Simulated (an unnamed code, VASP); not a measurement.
# Cross-check of PtSe2 (1T-PtSe2 bilayer, AA) between VASP and the unnamed code

One calculation is typed for both programs; each brings its own data sets. How far apart do they land? The cell is taken from a series of runs on this material, whose earlier steps may have relaxed, scaled, displaced or heated it; both programs get it as it stands.

Program: the unnamed code. Level of theory: plane waves, with VASP 6.6.1 beside it; r2SCAN with D4. Results are calculated unless marked as measured.

## Step 1: Set-up

The cell holds 6 atoms: 4 Se and 2 Pt. Cell: a = 3.705 Å, b = 3.705 Å, c = 26.098 Å, α = 90.0°, β = 90.0°, γ = 120.0°. Vacuum lies along c.

## Step 2: VASP: single point, r2SCAN with D4

A single point takes one fixed geometry, so differences don't come from the geometry; what else differs is listed under the comparison.

Lines of VASP's logs that name or quote its potential files are left out.

INCAR reads:

```
SYSTEM = PtSe2
PREC = Accurate
ENCUT = 440
EDIFF = 1E-06
NELM = 300
ISMEAR = -1
SIGMA = 0.05
LREAL = .FALSE.
ALGO = Normal
METAGGA = R2SCAN
IVDW = 13
VDW_S6 = 1
VDW_S8 = 0.6018749
VDW_A1 = 0.51559235
VDW_A2 = 5.77342911
LASPH = .TRUE.
NBANDS = 28
LORBIT = 11
LWAVE = .FALSE.
LCHARG = .FALSE.
ISIF = 2
LDIPOL = .TRUE.
IDIPOL = 3
DIPOL = 0.5 0.5 0.5
LVHAR = .TRUE.
GGA_COMPAT = .FALSE.
EFERMI = MIDGAP
NELMDL = -8
LMIXTAU = .TRUE.
KPAR = 2
AMIX = 0.1
BMIX = 1E-04
```

POSCAR reads:

```
PtSe2
1.0
    3.7052413406      0.0000000000      0.0000000000
   -1.8526206703      3.2088331282      0.0000000000
    0.0000000000      0.0000000000     26.0980259497
Se Pt
4 2
Direct
    0.6666666667      0.3333333333      0.3448536689
    0.3333333333      0.6666666667      0.4455168857
    0.6666666667      0.3333333333      0.5544831143
    0.3333333333      0.6666666667      0.6551463311
    0.0000000000      0.0000000000      0.3955263429
    0.0000000000      0.0000000000      0.6044736571
```

KPOINTS reads:

```
Automatic mesh
0
Gamma
12 12 1
0 0 0
```

The projector-augmented-wave data sets are Se and Pt (PBE family, release 64).

Command:

```bash
mpirun -np 2 vasp_std
```

Numbers of over 12 decimals in the logs are rounded to 6 here.

The program printed:

```text
[banner, memory and clock lines left out]
running    2 mpi-ranks, on    1 nodes
 distrk:  each k-point on    1 cores,    2 groups
 distr:  one band on    1 cores,    1 groups

 POSCAR found type information on POSCAR SePt
 POSCAR found :  2 types and       6 ions
|                                                                             |
|               ----> ADVICE to this user running VASP <----                  |
|                                                                             |
|     You enforced a specific xc type in the INCAR file but a different       |
|     [... a line on the potential file left out ...]
|     I HOPE YOU KNOW WHAT YOU ARE DOING!                                     |
|                                                                             |

 LDA part: xc-table for (None), standard interpolation
 POSCAR, INCAR and KPOINTS ok, starting setup
 FFT: planning ... GRIDC
 FFT: planning ... GRID_SOFT
 FFT: planning ... GRID
 WAVECAR not read
 entering main loop
       N       E                     dE             d eps       ncg     rms          rms(c)
DAV:   1     0.173547865423E+03    0.17355E+03   -0.15565E+04  1064   0.110E+03
DAV:   2    -0.143259001331E+03   -0.31681E+03   -0.30816E+03  1536   0.221E+02
DAV:   3    -0.174415289285E+03   -0.31156E+02   -0.30636E+02  1284   0.768E+01
DAV:   4    -0.175153022690E+03   -0.73773E+00   -0.73362E+00  1336   0.125E+01
DAV:   5    -0.175169513773E+03   -0.16491E-01   -0.16482E-01  1324   0.180E+00
DAV:   6    -0.175170032093E+03   -0.51832E-03   -0.51830E-03  1456   0.319E-01
DAV:   7    -0.175170048237E+03   -0.16144E-04   -0.16144E-04  1400   0.489E-02
DAV:   8    -0.175170048862E+03   -0.62415E-06   -0.62426E-06  1200   0.819E-03    0.185E+01
DAV:   9    -0.164082315754E+03    0.11088E+02   -0.32515E+00  1088   0.140E+01    0.144E+01
DAV:  10    -0.162892319999E+03    0.11900E+01   -0.33669E+00  1220   0.126E+01    0.110E+01
DAV:  11    -0.159577425690E+03    0.33149E+01   -0.13639E+00  1196   0.787E+00    0.491E+00
DAV:  12    -0.162511483473E+03   -0.29341E+01   -0.73641E-01  1148   0.689E+00    0.193E+00
DAV:  13    -0.162920567032E+03   -0.40908E+00   -0.25842E-01  1136   0.335E+00    0.131E+00
DAV:  14    -0.162925694006E+03   -0.51270E-02   -0.20487E-02  1332   0.889E-01    0.568E-01
DAV:  15    -0.162908975517E+03    0.16718E-01   -0.13454E-02  1264   0.697E-01    0.251E-01
DAV:  16    -0.162909217525E+03   -0.24201E-03   -0.52993E-03  1336   0.330E-01    0.187E-01
DAV:  17    -0.162921012585E+03   -0.11795E-01   -0.17006E-03  1140   0.262E-01    0.180E-01
DAV:  18    -0.162924513269E+03   -0.35007E-02   -0.84237E-04  1256   0.164E-01    0.103E-01
DAV:  19    -0.162926697484E+03   -0.21842E-02   -0.19379E-03  1224   0.265E-01    0.553E-02
DAV:  20    -0.162926471062E+03    0.22642E-03   -0.29778E-04  1192   0.103E-01    0.291E-02
DAV:  21    -0.162926634436E+03   -0.16337E-03   -0.55344E-05  1088   0.503E-02    0.264E-02
DAV:  22    -0.162926742099E+03   -0.10766E-03   -0.43391E-05  1072   0.435E-02    0.222E-02
DAV:  23    -0.162926742377E+03   -0.27802E-06   -0.66057E-06  1112   0.151E-02
   1 F= -.16370984E+03 E0= -.16370981E+03  d E =-.733871E-04
```

From OUTCAR (step 2):

```text
ion  position               nearest neighbor table
   1  0.667  0.333  0.345-   5 2.51   5 2.51   5 2.51
   2  0.333  0.667  0.446-   5 2.51   5 2.51   5 2.51
   3  0.667  0.333  0.554-   6 2.51   6 2.51   6 2.51
   4  0.333  0.667  0.655-   6 2.51   6 2.51   6 2.51
   5  0.000  0.000  0.396-   2 2.51   2 2.51   2 2.51   1 2.51   1 2.51   1 2.51
   6  0.000  0.000  0.604-   3 2.51   3 2.51   3 2.51   4 2.51   4 2.51   4 2.51

  LATTYP: Found a hexagonal cell.
 ALAT       =     3.7052413406
 C/A-ratio  =     7.0435427954

 Subroutine GETGRP returns: Found 12 space group operations
 (whereof 12 operations were pure point group operations)

The static configuration has the point symmetry D_3d.

 Found     19 irreducible k-points:

   k-points           NKPTS =     19   k-points in BZ     NKDIM =     19   number of bands    NBANDS=     28

   dimension x,y,z NGX =    28 NGY =   28 NGZ =  180
   dimension x,y,z NGXF=    56 NGYF=   56 NGZF=  360

   ENCUT  =  440.0 eV  32.34 Ry    5.69 a.u.   6.34  6.34 44.64*2*pi/ulx,y,z

   NELECT =      44.0000    total number of electrons

 k-points in reciprocal lattice and weights: Automatic mesh
   0.00000000  0.00000000  0.00000000       0.007
   0.08333333  0.00000000  0.00000000       0.042
   0.16666667 -0.00000000  0.00000000       0.042
   0.25000000  0.00000000  0.00000000       0.042
   0.33333333  0.00000000  0.00000000       0.042
   0.41666667  0.00000000  0.00000000       0.042
   0.50000000  0.00000000  0.00000000       0.021
   0.08333333  0.08333333  0.00000000       0.042
   0.16666667  0.08333333  0.00000000       0.083
[...]
0.33333333  0.25000000  0.00000000       0.083
   0.33333333  0.33333333  0.00000000       0.014

 dipolmoment           0.000000      0.000000     -0.000000 electrons x Angstroem

 average (electrostatic) potential at core
       1 -63.9040       2 -64.0034       3 -64.0034       4 -63.9040       5 -81.0714
       6 -81.0714

 E-fermi :  -0.6064

 k-point     1 :       0.0000    0.0000    0.0000
  band No.  band energies     occupation
    ...
     18      -1.7383      2.00000
     19      -1.7383      2.00000
     20      -1.6120      2.00000
     21      -1.6120      2.00000
     22      -1.2951      2.00000
     23       1.3985      0.00000
     24       1.3985      0.00000
     25       1.6456      0.00000
     26       1.6456      0.00000
     27       3.7703      0.00000
    ...

 k-point     2 :       0.0833    0.0000    0.0000
  band No.  band energies     occupation
    ...
     18      -1.8880      2.00000
     19      -1.7407      2.00000
     20      -1.7236      2.00000
     21      -1.6054      2.00000
     22      -1.0296      1.99958
     23       0.9348      0.00000
     24       1.1574      0.00000
     25       1.2702      0.00000
     26       1.5435      0.00000
     27       4.0436      0.00000
    ...

 k-point     3 :       0.1667   -0.0000    0.0000
  band No.  band energies     occupation
    ...
     18      -1.9593      2.00000
     19      -1.8303      2.00000
     20      -1.8296      2.00000
     21      -1.6727      2.00000
     22      -1.1030      1.99990
     23       0.2547      0.00000
     24       0.4299      0.00000
     25       1.0418      0.00000
     26       1.3548      0.00000
     27       4.5445      0.00000
    ...

  DFT-D4 for vdW energy calculation

  Edisp (eV):   -0.78310

  Total       0.06738     0.06738     0.01256     0.00000     0.00000     0.00000
  in kB       0.34793     0.34793     0.06485     0.00000     0.00000     0.00000
  external pressure =        0.25 kB  Pullay stress =        0.00 kB

  energy-cutoff  :      440.00
  volume of cell :      310.29
      direct lattice vectors                 reciprocal lattice vectors
     3.705241341  0.000000000  0.000000000     0.269887953  0.155819882  0.000000000
    -1.852620670  3.208833128  0.000000000     0.000000000  0.311639764  0.000000000
     0.000000000  0.000000000 26.098025950     0.000000000  0.000000000  0.038317074

 POSITION                                       TOTAL-FORCE (eV/Angst)
 -----------------------------------------------------------------------------------
      1.85262      1.06961      9.00000         0.000000      0.000000     -0.009966
     -0.00000      2.13922     11.62711         0.000000      0.000000      0.011403
      1.85262      1.06961     14.47091        -0.000000     -0.000000     -0.011403
     -0.00000      2.13922     17.09803         0.000000     -0.000000      0.009966
      0.00000      0.00000     10.32246         0.000000      0.000000      0.000745
      0.00000      0.00000     15.77557         0.000000     -0.000000     -0.000745
 -----------------------------------------------------------------------------------
    total drift:                               -0.000000     -0.000000     -0.000000

  FREE ENERGIE OF THE ION-ELECTRON SYSTEM (eV)
  ---------------------------------------------------
  free  energy   TOTEN  =      -163.7098426594 eV

  energy  without entropy=     -163.7097692723  energy(sigma->0) =     -163.70980597

 vacuum level on the upper side and lower side of the slab         4.357         4.357

 total charge
# of ion       s       p       d       tot
------------------------------------------
    1        1.475   2.297   0.057   3.828
    2        1.479   2.291   0.063   3.833
    3        1.479   2.291   0.063   3.833
    4        1.475   2.297   0.057   3.828
    5        0.673   0.706   7.980   9.359
    6        0.673   0.706   7.980   9.359
--------------------------------------------------
tot          7.254  10.586  16.200  34.040

[... 3 further parts left out ...]
```

(Part 1 of 2 ends here.)

[Lines on the potential files, build, host, timing and source positions are cut from VASP's logs without a mark.]

[Logs are printed without paths, hosts, clocks, repeated set-up lines and the standing remarks that a program may print on its own settings, such as how far it seeks lower states.]

[Hosts, paths, dates, database ids (printed as entryN), source tags and the programs' standing remarks are cut or masked in the printed files.]

[VASP runs that did not converge can be left out without a line of their own.]
